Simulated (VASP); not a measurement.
Output of a VASP run:

**OSZICAR**
```
       N       E                     dE             d eps       ncg     rms          rms(c)
DAV:   1     0.469717054758E+03    0.46972E+03   -0.33442E+04   660   0.198E+03
DAV:   2    -0.193770744990E+01   -0.47165E+03   -0.45862E+03   716   0.430E+02
DAV:   3    -0.286650520876E+02   -0.26727E+02   -0.26493E+02   742   0.104E+02
DAV:   4    -0.289474157522E+02   -0.28236E+00   -0.28220E+00   725   0.114E+01
DAV:   5    -0.289491785937E+02   -0.17628E-02   -0.17627E-02   766   0.880E-01    0.435E+01
DAV:   6    -0.244631069862E+02    0.44861E+01   -0.22051E+01   782   0.405E+01    0.233E+01
DAV:   7    -0.243825752673E+02    0.80532E-01   -0.19992E+00   668   0.120E+01    0.146E+01
DAV:   8    -0.243941671916E+02   -0.11592E-01   -0.70586E-01   701   0.459E+00    0.305E+00
DAV:   9    -0.243306249909E+02    0.63542E-01   -0.19734E-01   794   0.321E+00    0.791E-01
DAV:  10    -0.243312975016E+02   -0.67251E-03   -0.40771E-02   706   0.120E+00    0.420E-01
DAV:  11    -0.243308972070E+02    0.40029E-03   -0.10907E-03   708   0.225E-01    0.108E-01
DAV:  12    -0.243308536961E+02    0.43511E-04   -0.30068E-04   726   0.104E-01    0.632E-02
DAV:  13    -0.243308529874E+02    0.70867E-06   -0.11130E-05   689   0.206E-02    0.449E-03
DAV:  14    -0.243308530602E+02   -0.72745E-07   -0.70622E-07   418   0.804E-03
   1 F= -.22316217E+01 E0= -.22316217E+01  d E =-.223162E+01
```

File OUTCAR:
```
------------------------ aborting loop because EDIFF is reached ----------------------------------------
  FORCE on cell =-STRESS in cart. coord.  units (eV):
  Direction    XX          YY          ZZ          XY          YZ          ZX
  --------------------------------------------------------------------------------------
  Total       22.0208160     22.0208160     22.0208160      0.0000000     -0.0000000      0.0000000
  in kB      448.4032525    448.4032525    448.4032525      0.0000000     -0.0000000      0.0000000
  external PRESSURE =      -1.5967475 kB  Pullay stress =     450.0000000 kB
  volume of cell :       78.68
      direct lattice vectors                 reciprocal lattice vectors
     4.285074848  0.000000000  0.000000000     0.233368152  0.000000000  0.000000000
     0.000000000  4.285074848  0.000000000     0.000000000  0.233368152  0.000000000
     0.000000000  0.000000000  4.285074848     0.000000000  0.000000000  0.233368152
  FREE ENERGIE OF THE ION-ELECTRON SYSTEM (eV)
  ---------------------------------------------------
  free  energy   TOTEN  =       -24.3308530602 eV

  energy  without entropy=      -24.3308530602  energy(sigma->0) =      -24.33085306
  enthalpy is  TOTEN    =        -2.2316217317 eV   P V=       22.0992313285

 reached required accuracy - stopping structural energy minimisation
```
(Selected blocks of OUTCAR.)

### POSCAR
```
Ag2O
1
    4.2850748480    -0.0000000000    -0.0000000000
   -0.0000000000     4.2850748480     0.0000000000
    0.0000000000    -0.0000000000     4.2850748480
Ag O
4 2
Direct
  0.7500000000   0.2500000000   0.7500000000
  0.2500000000   0.7500000000   0.7500000000
  0.7500000000   0.7500000000   0.2500000000
  0.2500000000   0.2500000000   0.2500000000
  1.0000000000   0.0000000000   1.0000000000
  0.5000000000   0.5000000000   0.5000000000
```

Task: Write an INCAR and KPOINTS that could have produced this output.

Result: This is not unique; one that fits is the input of the run itself, LDA (Ceperley-Alder, Perdew-Zunger), plane waves, VASP's LDA PAW potentials (set 64).

**INCAR**
```
! general
SYSTEM  = Ag2O
PREC    = Accurate
ENCUT   = 620   ! plane-wave cut-off (eV)
LREAL   = F
LASPH   = T   ! aspherical one-centre terms

! electronic loop
EDIFF   = 1E-6   ! SCF stop (eV)
NELM    = 100   ! most electronic steps
ALGO    = Normal   ! blocked Davidson
LMAXMIX = 4

! smearing
ISMEAR  = 0   ! Gaussian
SIGMA   = 0.05

! ions
IBRION  = 2   ! conjugate gradients
NSW     = 40   ! most ionic steps
ISIF    = 3
EDIFFG  = -0.02   ! ionic stop
PSTRESS = 450   ! kbar

! output
LWAVE   = F
LCHARG  = F
```

KPOINTS:
```
Automatic mesh
0
Gamma
5 5 5
0 0 0
```

POTCAR, in this order: Ag O (LDA.64 set). Program: vasp_std.

The compound is Ag2O in the cuprite structure. It was relaxed first under an external pressure of 45 GPa.
